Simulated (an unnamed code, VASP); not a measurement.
# PtS2: VASP beside the unnamed code, part 2 of 2

Wanted: the spread between two codes on one cell, functional and k mesh. The structure shown is the start of the unnamed-code relaxation below; VASP solves that cell, so the two are compared at the walk's first step.

VASP 6.6.1 and the unnamed code.

So far. Step 3 (VASP: single point, PBEsol, start cell, pair 1): The run ends at a pressure of -1.35 GPa, with forces up to 0.23 eV/Å.

## (6) VASP: single point, PBEsol, start cell, pair 2

Level of this step: PBEsol; plane waves and PAW (Pt, S) (VASP).

The same cell, functional and mesh now go to VASP, with its own data sets.

INCAR reads:

```
SYSTEM = PtS2
PREC = Accurate
ENCUT = 400
EDIFF = 1E-06
NELM = 120
ISMEAR = 0
SIGMA = 0.01
LREAL = .FALSE.
ALGO = Normal
GGA = PS
NBANDS = 17
LASPH = .TRUE.
LORBIT = 11
LWAVE = .FALSE.
LCHARG = .FALSE.
ISIF = 2
LDIPOL = .TRUE.
IDIPOL = 3
DIPOL = 0.5 0.5 0.339
LVHAR = .TRUE.
GGA_COMPAT = .FALSE.
EFERMI = MIDGAP
NELMDL = -8
KPAR = 2
```

POSCAR reads:

```
PtS2
1.0
    3.5358486852      0.0000000000      0.0000000000
   -1.7679243426      2.9702707416      0.0000000000
    0.0000000000      0.0000000000     29.5040000000
Pt S
1 2
Direct
    0.0000000000      0.0000000000      0.3389370933
    0.3356616356      0.6713232713      0.3808917435
    0.6643383644      0.3286767287      0.2969824431
```

KPOINTS reads:

```
Automatic mesh
0
Gamma
9 9 1
0 0 0
```

PAW data sets: Pt and S (PBE family, release 64).

Launch:

```sh
> mpirun -np 2 vasp_std
```

Numbers of over 12 decimals in the logs are rounded to 6 here.

The program printed:

```text
[banner, memory and clock lines left out]
running    2 mpi-ranks, on    1 nodes
[...]
[... a notice as in an earlier step ...]

 LDA part: xc-table for (Slater+PW92), standard interpolation
 POSCAR, INCAR and KPOINTS ok, starting setup
[...]
entering main loop
       N       E                     dE             d eps       ncg     rms          rms(c)
DAV:   1     0.167016023214E+03    0.16702E+03   -0.63669E+03   850   0.755E+02
DAV:   2    -0.133399111013E+00   -0.16715E+03   -0.15759E+03  1419   0.160E+02
DAV:   3    -0.179752683544E+02   -0.17842E+02   -0.17729E+02  1088   0.684E+01
DAV:   4    -0.182808870037E+02   -0.30562E+00   -0.30527E+00  1214   0.107E+01
[...]
DAV:  23    -0.169110389544E+02    0.61006E-05   -0.44488E-06  1133   0.104E-02    0.515E-02
DAV:  24    -0.169110371796E+02    0.17747E-05   -0.18337E-06   995   0.691E-03    0.317E-02
DAV:  25    -0.169110372473E+02   -0.67656E-07   -0.65886E-07   810   0.455E-03
   1 F= -.16911037E+02 E0= -.16911037E+02  d E =0.000000E+00
```

Parts of OUTCAR (step 6):

```text
  Total        0.5864834      2.0965170      0.2721528      0.0000000      0.2177678      0.0000000
  in kB        3.0324643     10.8402265      1.4071903      0.0000000      1.1259875      0.0000000
  external PRESSURE =       5.0932937 kB  Pullay stress =       0.0000000 kB

 POSITION                                       TOTAL-FORCE (eV/Angst)
 -----------------------------------------------------------------------------------
      0.00000      0.00000     10.00000         0.000000      0.000000      0.000000
     -0.00000      1.99401     11.23783         0.000000      0.087959      0.127547
      1.76792      0.97626      8.76217        -0.000000     -0.087959     -0.127547
 -----------------------------------------------------------------------------------
    total drift:                                0.000000     -0.000003     -0.000018

  FREE ENERGIE OF THE ION-ELECTRON SYSTEM (eV)
  ---------------------------------------------------
  free  energy   TOTEN  =       -16.9110372473 eV

  energy  without entropy=      -16.9110372473  energy(sigma->0) =      -16.91103725

[... 3 further parts left out ...]
[key lines of the parts left out:]
E-fermi :  -3.2417
```

The run ends at a pressure of 0.51 GPa, with forces up to 0.15 eV/Å.

## (7) Side by side

What differs besides the data sets and the points named for the pairs above, as far as they apply: the data sets hold 30 valence electrons in the unnamed code (on its PAW soft_1 files) and 22 in VASP. Total energies have different zeros and are not compared.

Forces (eV/Å; atoms numbered as in POSCAR):

| atom | unnamed code x, y, z | VASP x, y, z |
| --- | --- | --- |
| Pt1 | 0.000, 0.000, 0.000 | 0.000, 0.000, 0.000 |
| S2 | 0.000, 0.089, 0.151 | 0.000, 0.088, 0.128 |
| S3 | 0.000, -0.089, -0.151 | 0.000, -0.088, -0.128 |

The forces differ by 11 meV/Å r.m.s., which is 15.3 % of the r.m.s. force of 0.073 eV/Å (both taken over all components). VASP's last cycles still show a density residual of 3e-03, so its state may not be settled. Where the cell holds vacuum, a pressure given here is an average over it and none of the material.

## (8) the unnamed code: relaxation, PBEsol

The two programs are compared at the cell with which this relaxation starts, whose forces are those of its first step.

The structure compared here is the start of the unnamed-code relaxation; VASP solves that cell, so the two are compared at the walk's first step.

input.yaml reads:

```yaml
crystal:
  lattice:
    - [3.7126411196, 0.0, 0.0]
    - [-1.8563205598, 3.0621347853, 0.0]
    - [0.0, 0.0, 29.504]
  atoms:
    - { symbol: Pt, position: [0.0, 0.0, 0.3389370933] }
    - { symbol: S, position: [0.3371003396, 0.6742006791, 0.3788202921] }
    - { symbol: S, position: [0.6628996604, 0.3257993209, 0.2990538945] }
  periodic: [true, true, false]
kpoints:
  mp_grid: { grid: [9, 9, 1] }
hamiltonian:
  xc: pbesol
  pseudopotentials: { kind: paw, paw: { folder: soft_1 }, xc_functional: pbe }
scf:
  occupations: { method: fixed }
output:
  forces: true
  stress: true
  eigenvalues: true
relax:
  adjacent_minimum: "off"
  f_tol: 0.001
  max_steps: 60
```

Launch:

```sh
> dft run input.yaml --threads 4 --pin off --max-ram 16384MiB --backend cpu --events-out ev --progress --plain --runs-dir out
```

The program printed:

```text
[...]
Crystal: 3 atoms, lattice volume = 335.419 Å³
Basis set: ecut = 420 eV, 6495 PW (Γ), exchange–correlation on 50×48×400 points (8 copies of the dense FFT grid, shifted against one another)
Bands: 19, of which v1, the nominal top of the filled ones, is band 15 counted from 1 (14 counted from 0)
Symmetry: 4 space group operations
[...]
--- Relaxed structure (4 steps of the walk, 4 accepted, 0 SCFs on fresh bases) ---
  F+E_penalty+E_count = -14156.30804874 eV   max|allowed force component| = 6.951e-4 eV/Å
  cell:  # Å, volume = 335.4194 Å³
    - [3.7126411196, 0.0, 0.0]
    - [-1.8563205598, 3.0621347853, 0.0]
    - [0.0, 0.0, 29.504]
  atoms:
    - { symbol: Pt, position: [0.0, 0.0, 0.338937] }
    - { symbol: S, position: [0.337896, 0.675793, 0.378496] }
    - { symbol: S, position: [0.662104, 0.324207, 0.299378] }
[key lines of the parts left out:]
SCF converged after 5 iterations
Free energy (F): -14156.308049 eV
Fermi energy:    -6.228610 eV
P = ½ c Tr σ = -2.6843 N/m
```

It took 10 s on 4 threads of Arm Neoverse V2, shared host; peak memory 0.63 GiB.

## (9) VASP: single point, PBEsol, start cell, pair 3

The same cell, functional and mesh now go to VASP, with its own data sets.

INCAR is that of step 6.

POSCAR reads:

```
PtS2
1.0
    3.7126411196      0.0000000000      0.0000000000
   -1.8563205598      3.0621347853      0.0000000000
    0.0000000000      0.0000000000     29.5040000000
Pt S
1 2
Direct
    0.0000000000      0.0000000000      0.3389370933
    0.3371003462      0.6742006924      0.3788202956
    0.6628996538      0.3257993076      0.2990538910
```

KPOINTS is that of step 6.

Launch:

```sh
> mpirun -np 2 vasp_std
```

The program printed:

```text
[... set-up lines as in an earlier step ...]
 entering main loop
       N       E                     dE             d eps       ncg     rms          rms(c)
DAV:   1     0.167645425066E+03    0.16765E+03   -0.60746E+03   858   0.736E+02
DAV:   2     0.181609926729E+01   -0.16583E+03   -0.15592E+03  1415   0.156E+02
DAV:   3    -0.179078416256E+02   -0.19724E+02   -0.19431E+02  1130   0.701E+01
DAV:   4    -0.182463794708E+02   -0.33854E+00   -0.33798E+00  1186   0.112E+01
[...]
DAV:  17    -0.168605349005E+02    0.44478E-03   -0.68968E-04  1198   0.135E-01    0.298E-01
DAV:  18    -0.168604451496E+02    0.89751E-04   -0.11870E-04  1271   0.543E-02    0.159E-01
DAV:  19    -0.168604449170E+02    0.23268E-06   -0.32048E-06  1080   0.134E-02
   1 F= -.16860445E+02 E0= -.16860445E+02  d E =0.000000E+00
```

Hardware: 2 MPI ranks of AMD EPYC 7R43 (Zen 3), shared host.

Parts of OUTCAR (step 9):

```text
  Total       -3.3437377     -0.9546987     -0.2025469      0.0000000      0.1075666      0.0000000
  in kB      -15.9718277     -4.5602511     -0.9674935      0.0000000      0.5138068      0.0000000
  external PRESSURE =      -7.1665241 kB  Pullay stress =       0.0000000 kB

 POSITION                                       TOTAL-FORCE (eV/Angst)
 -----------------------------------------------------------------------------------
      0.00000      0.00000     10.00000         0.000000      0.000000      0.000000
      0.00000      2.06449     11.17671         0.000000      0.046536     -0.135426
      1.85632      0.99764      8.82329        -0.000000     -0.046536      0.135426
 -----------------------------------------------------------------------------------
    total drift:                                0.000000      0.000002     -0.000001

  FREE ENERGIE OF THE ION-ELECTRON SYSTEM (eV)
  ---------------------------------------------------
  free  energy   TOTEN  =       -16.8604449170 eV

  energy  without entropy=      -16.8604449170  energy(sigma->0) =      -16.86044492

[... 1 part as in an earlier step ...]

[... 2 further parts left out ...]
[key lines of the parts left out:]
E-fermi :  -3.4813
```

The run ends at a pressure of -0.72 GPa, with forces up to 0.14 eV/Å.

## (10) Side by side

What differs besides the data sets and the points named for the pairs above, as far as they apply: the data sets hold 30 valence electrons in the unnamed code (on its PAW soft_1 files) and 22 in VASP. Total energies have different zeros and are not compared.

Forces (eV/Å; atoms numbered as in POSCAR):

| atom | unnamed code x, y, z | VASP x, y, z |
| --- | --- | --- |
| Pt1 | 0.000, 0.000, 0.000 | 0.000, 0.000, 0.000 |
| S2 | 0.000, 0.048, -0.115 | 0.000, 0.047, -0.135 |
| S3 | 0.000, -0.048, 0.115 | 0.000, -0.047, 0.135 |

The forces differ by 9.5 meV/Å r.m.s., which is 14.0 % of the r.m.s. force of 0.068 eV/Å (both taken over all components). VASP's last cycles still show a density residual of 2e-02, so its state may not be settled. Where the cell holds vacuum, a pressure given here is an average over it and none of the material.

## (11) What came out

```yaml
r_m_s_force_difference_single_point_pbesol_start_cell_pair_1: 6.7 meV/Å
r_m_s_force_difference_single_point_pbesol_start_cell_pair_2: 11 meV/Å
r_m_s_force_difference_single_point_pbesol_start_cell_pair_3: 9.5 meV/Å
```

The r.m.s. force difference is 11 meV/Å (single point, PBEsol, start cell, pair 2), within the 12 meV/Å picked in this series as the mark of a large difference. The data sets hold unlike numbers of valence electrons (30 in the unnamed code and 22 in VASP), so part of the differences may come from the potentials. 13 further pairs of this series are not shown here. Such differences can come from data sets, numerical settings and the points named under the comparisons, not from the functional's error against experiment.

[Lines on the potential files, build, host, timing and source positions are cut from VASP's logs without a mark.]

[Logs are printed without paths, hosts, clocks, repeated set-up lines and the standing remarks that a program may print on its own settings, such as how far it seeks lower states.]

[Hosts, paths, dates, database ids (printed as entryN), source tags and the programs' standing remarks are cut or masked in the printed files.]

[VASP runs that did not converge can be left out without a line of their own.]
